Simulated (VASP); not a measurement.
A convergence study with VASP on Ni2H (space group P3m1): one setting is varied, all else stays as given below, so the limit is that of these other settings.

```xyz
3
Lattice="2.4710 0.0000 0.0000 -1.2355 2.1400 0.0000 0.0000 0.0000 4.1097" Properties=species:S:1:pos:R:3 pbc="T T T"
Ni     0.0000     0.0000     1.1865
Ni     0.0000     1.4267     3.1668
H      1.2355     0.7133     0.1017
```

These are PBEsol GGA, VASP's PBE PAW potentials (set 64) (plane waves; VASP) values and carry that method's errors. The tightest run used: 550 eV cut-off, 24×24×12 Γ-centred mesh, first-order Methfessel-Paxton smearing of 0.10 eV, potentials Ni H.

```tsv
setting	E (eV/atom)	pressure (GPa)	largest force (eV/Å)	moment (μB)	irreducible k-points
1×1×1 mesh	-8.0522	-15.29	1.882	3.000	1
2×2×1 mesh	-4.8720	22.78	0.260	0.055	2
3×3×2 mesh	-5.2071	14.99	0.190	1.444	6
4×4×2 mesh	-5.2282	12.04	0.089	-0.145	8
5×5×2 mesh	-5.1717	14.27	0.091	0.865	10
6×6×3 mesh	-5.2566	10.90	0.050	0.448	17
7×7×4 mesh	-5.2340	11.49	0.140	-0.059	28
8×8×4 mesh	-5.2353	11.64	0.087	0.387	35
9×9×4 mesh	-5.2374	11.44	0.148	0.200	43
10×10×5 mesh	-5.2366	11.65	0.067	0.454	58
11×11×6 mesh	-5.2387	11.42	0.101	0.248	84
```

These are the cheaper rows. All runs started with parallel moments of 2 μB on each Ni; the overall sign of the moment has no physical meaning here. Estimate the results at 24×24×12 mesh, and how far the last row shown lies from them.

```tsv
quantity	tightest run	last row shown is off by
E (eV/atom)	-5.2376	-0.0011
pressure (GPa)	11.44	-0.02
largest force (eV/Å)	0.093	0.008
moment (μB)	0.248	0.000
```

The moment's match in the last row shown is chance, not convergence: one mesh earlier it was 0.454 μB. The largest force also still scatters from mesh to mesh.

The structure comes from a computed database's Ni2H entry (P3m1); how it stands against other phases isn't given here. The cell was not relaxed at this level.
